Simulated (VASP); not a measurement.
Method: PBE GGA, VASP's PBE PAW potentials (set 64) (plane waves; VASP 6.6.1).

Input for VASP

INCAR:
```
! general
SYSTEM  = V16N
PREC    = Normal
ENCUT   = 400
LREAL   = .FALSE.   ! projection in real space or not
LASPH   = .TRUE.

! electronic loop
EDIFF   = 1E-6   ! SCF stop (eV)
NELM    = 100
NELMIN  = 4
ALGO    = Normal
LMAXMIX = 4

! smearing
ISMEAR  = 1   ! Methfessel-Paxton
SIGMA   = 0.1   ! width (eV)

! functional
GGA     = PE   ! PBE

! output
LWAVE   = .FALSE.
LCHARG  = .FALSE.
LORBIT  = 11   ! lm-projected
LVHAR   = .TRUE.

! other
LDIPOL  = .TRUE.
IDIPOL  = 3
DIPOL   = 0.5 0.5 0.5
```

### POSCAR
```
V16N
1
    5.9561676736     0.0000000000     0.0000000000
    2.9780838368     4.2116464595     0.0000000000
    0.0000000000     0.0000000000    20.0775935190
V N
16 1
Direct
  0.7501018303   0.4997963395   0.3438307810
  0.2498981697   0.5002036605   0.3438307810
  0.7497964534   0.0000000000   0.3438492570
  0.2502035466   0.0000000000   0.3438492570
  0.0000000000   0.0000000000   0.4469394850
  0.5000000000   0.0000000000   0.4465925421
  0.0000000000   0.5000000000   0.4468015143
  0.5000000000   0.5000000000   0.4468015143
  0.7498958078   0.5002083845   0.5532907373
  0.2501041922   0.4997916155   0.5532907373
  0.7477007545   0.0000000000   0.5525089170
  0.2522992455   0.0000000000   0.5525089170
  0.0000000000   0.0000000000   0.6679422789
  0.5000000000   0.0000000000   0.6572991343
  0.0000000000   0.5000000000   0.6579542183
  0.5000000000   0.5000000000   0.6579542183
  0.0000000000   0.0000000000   0.7517377098
```

### KPOINTS
```
kpoints
0
gamma
 5 6 1
0 0 0
```

POTCAR, in this order: V N (PBE.64 set). Program: vasp_std. Read from the step before: WAVECAR.

The resulting files:

### OSZICAR
```
       N       E                     dE             d eps       ncg     rms          rms(c)
DAV:   1    -0.142865769431E+03   -0.14287E+03   -0.18161E-02  2904   0.868E-01    0.458E-01
DAV:   2    -0.143777006446E+03   -0.91124E+00   -0.43371E+00  3208   0.140E+01    0.792E+00
DAV:   3    -0.142873323396E+03    0.90368E+00   -0.46974E+00  3224   0.137E+01    0.112E+00
DAV:   4    -0.142861772059E+03    0.11551E-01   -0.16240E-01  2784   0.287E+00    0.242E-01
DAV:   5    -0.142863210763E+03   -0.14387E-02   -0.28264E-02  2720   0.136E+00    0.300E-01
DAV:   6    -0.142862438022E+03    0.77274E-03   -0.84726E-03  2672   0.771E-01    0.113E-01
DAV:   7    -0.142862329052E+03    0.10897E-03   -0.16833E-03  2736   0.316E-01    0.554E-02
DAV:   8    -0.142862316419E+03    0.12633E-04   -0.29941E-04  3096   0.109E-01    0.329E-02
DAV:   9    -0.142862317075E+03   -0.65575E-06   -0.94895E-05  2696   0.682E-02    0.294E-02
DAV:  10    -0.142862312280E+03    0.47943E-05   -0.25633E-05  2656   0.384E-02    0.183E-02
DAV:  11    -0.142862312651E+03   -0.37070E-06   -0.17159E-05  2624   0.272E-02    0.179E-02
DAV:  12    -0.142862311455E+03    0.11955E-05   -0.17274E-05  2568   0.308E-02    0.859E-03
DAV:  13    -0.142862311006E+03    0.44977E-06   -0.17487E-06  1008   0.130E-02
   1 F= -.14286231E+03 E0= -.14286184E+03  d E =-.141762E-02
```

OUTCAR:
```
------------------------ aborting loop because EDIFF is reached ----------------------------------------
  FORCE on cell =-STRESS in cart. coord.  units (eV):
  Direction    XX          YY          ZZ          XY          YZ          ZX
  --------------------------------------------------------------------------------------
  Total       -8.0598573    -12.4917951    -10.1281223      0.0000000      0.0000000      0.0000000
  in kB      -25.6393762    -39.7379037    -32.2187760      0.0000000      0.0000000      0.0000000
  external PRESSURE =     -32.5320187 kB  Pullay stress =       0.0000000 kB
  volume of cell :      503.65
      direct lattice vectors                 reciprocal lattice vectors
     5.956167674  0.000000000  0.000000000     0.167893192 -0.118718417  0.000000000
     2.978083837  4.211646459  0.000000000     0.000000000  0.237436834  0.000000000
     0.000000000  0.000000000 20.077593519     0.000000000  0.000000000  0.049806766
 POSITION                                       TOTAL-FORCE (eV/Angst)
 -----------------------------------------------------------------------------------
      5.95617      2.10497      6.90329         0.000000     -0.005922      0.313023
      2.97808      2.10668      6.90329         0.000000      0.005922      0.313023
      4.46591      0.00000      6.90367        -0.046252      0.000000      0.346051
      1.49025      0.00000      6.90367         0.046252      0.000000      0.346051
      0.00000      0.00000      8.97347         0.000000      0.000000     -0.026517
      2.97808      0.00000      8.96650         0.000000      0.000000     -0.276276
      1.48904      2.10582      8.97070         0.000000      0.000000     -0.129969
      4.46713      2.10582      8.97070         0.000000      0.000000     -0.129969
      5.95617      2.10670     11.10875        -0.000000      0.156672      0.388251
      2.97808      2.10495     11.10875         0.000000     -0.156672      0.388251
      4.45343      0.00000     11.09305        -0.281668      0.000000      0.192439
      1.50274      0.00000     11.09305         0.281668      0.000000      0.192439
      0.00000      0.00000     13.41067         0.000000      0.000000     -1.106751
      2.97808      0.00000     13.19698         0.000000      0.000000     -0.190632
      1.48904      2.10582     13.21014         0.000000      0.000000     -0.038336
      4.46713      2.10582     13.21014         0.000000      0.000000     -0.038336
      0.00000      0.00000     15.09308         0.000000      0.000000     -0.542743
 -----------------------------------------------------------------------------------
    total drift:                               -0.000006     -0.000009      0.007258
  FREE ENERGIE OF THE ION-ELECTRON SYSTEM (eV)
  ---------------------------------------------------
  free  energy   TOTEN  =      -142.8623110056 eV

  energy  without entropy=     -142.8608933902  energy(sigma->0) =     -142.86183847

 total charge

# of ion       s       p       d       tot
------------------------------------------
    1        0.561   0.462   3.533   4.557
    2        0.561   0.462   3.533   4.557
    3        0.561   0.461   3.536   4.558
    4        0.561   0.461   3.536   4.558
    5        0.584   0.684   3.556   4.825
    6        0.585   0.685   3.573   4.844
    7        0.585   0.682   3.561   4.827
    8        0.585   0.682   3.561   4.827
    9        0.577   0.673   3.545   4.795
   10        0.577   0.673   3.545   4.795
   11        0.570   0.666   3.519   4.755
   12        0.570   0.666   3.519   4.755
   13        0.623   0.786   3.925   5.334
   14        0.549   0.440   3.544   4.533
   15        0.544   0.463   3.491   4.498
   16        0.544   0.463   3.491   4.498
   17        1.352   2.125   0.000   3.477
--------------------------------------------------
tot         10.488  11.536  56.969  78.993
```
(Selected blocks of OUTCAR.)

This is a single-point run at fixed positions, not a relaxation: the electronic loop converged, but forces of up to 1.11 eV/Å remain, so the geometry is not at a minimum.  At this cut-off the stress carries a Pulay error, which pulls relaxed volumes low.

The cell is a thin slab with vacuum, built from V (bcc): (110) face, N adsorbed on top of a V atom. The run is not spin-polarised, so no magnetic state was tried.
